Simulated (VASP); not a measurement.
Here is a VASP 6.6.1 calculation.

The input INCAR:

```
PREC = Accurate
ENCUT = 520
EDIFF = 1E-7
ISMEAR = 0
SIGMA = 0.05
LREAL = F
LASPH = T
NELM = 60
ALGO = Normal
ISIF = 2
LWAVE = F
LCHARG = T
GGA = PE
LVHAR = T
```

File KPOINTS:

```
regular mesh
0
Gamma
  5 5 1
```

File POSCAR:

```
BaNaClO                                 
1.0
    3.9488059502      0.0000000000      0.0000000000
    0.0000000000      3.9488059502      0.0000000000
    0.0000000000      0.0000000000     23.1676957992
  Ba              O               Na              Cl            
     4     4     4     4
Direct
     0.0000000000000000    0.0000000000000000    0.0063172249268417
     0.5000000000000000    0.5000000000000000    0.1259198404615983
     0.0000000000000000    0.0000000000000000    0.2484041373932598
     0.5000000000000000    0.5000000000000000    0.3679959197607111
     0.5000000000000000    0.5000000000000000    0.0076765939746937
     0.0000000000000000    0.0000000000000000    0.1244632362690138
     0.5000000000000000    0.5000000000000000    0.2499118815364741
     0.0000000000000000    0.0000000000000000    0.3667489383237288
     0.0000000000000000    0.0000000000000000    0.4936313518779624
     0.5000000000000000    0.5000000000000000    0.6269397998522657
     0.0000000000000000    0.0000000000000000    0.7472542407484368
     0.5000000000000000    0.5000000000000000    0.8803877561646383
     0.5000000000000000    0.5000000000000000    0.5045305928276674
     0.0000000000000000    0.0000000000000000    0.6240674389966734
     0.5000000000000000    0.5000000000000000    0.7502158949189636
     0.0000000000000000    0.0000000000000000    0.8697495795670703
```

Potentials or basis: VASP PAW PBE potentials, release 64 (Ba_sv, O, Na_pv, Cl).

Command:

```console
$ cat potpaw_PBE.64/Ba_sv/POTCAR potpaw_PBE.64/O/POTCAR potpaw_PBE.64/Na_pv/POTCAR potpaw_PBE.64/Cl/POTCAR > POTCAR
$ mpirun -np 1 vasp_std > vasp.out
```

Question: What does it give for the band gap on the k mesh?

Answer: 2.22 eV, indirect (least direct gap 2.29 eV).

Question: Predict the largest force.

Answer: 0.016 eV/Å.

Question: Estimate the pressure.

Answer: 0.3 GPa.

Stress tensor (GPa, compression positive):
```
0.40 0.00 0.00
0.00 0.40 0.00
0.00 0.00 0.01
```

Caveat: spin-orbit coupling is left out, which moves the levels of the heavy elements.

Time and hardware: the VASP run behind this (16 atoms in its input) took 5.9 min (wall time) on one MPI rank of Intel Xeon Platinum 8259CL (Skylake/Cascade Lake). The host was shared, so the time is rough.
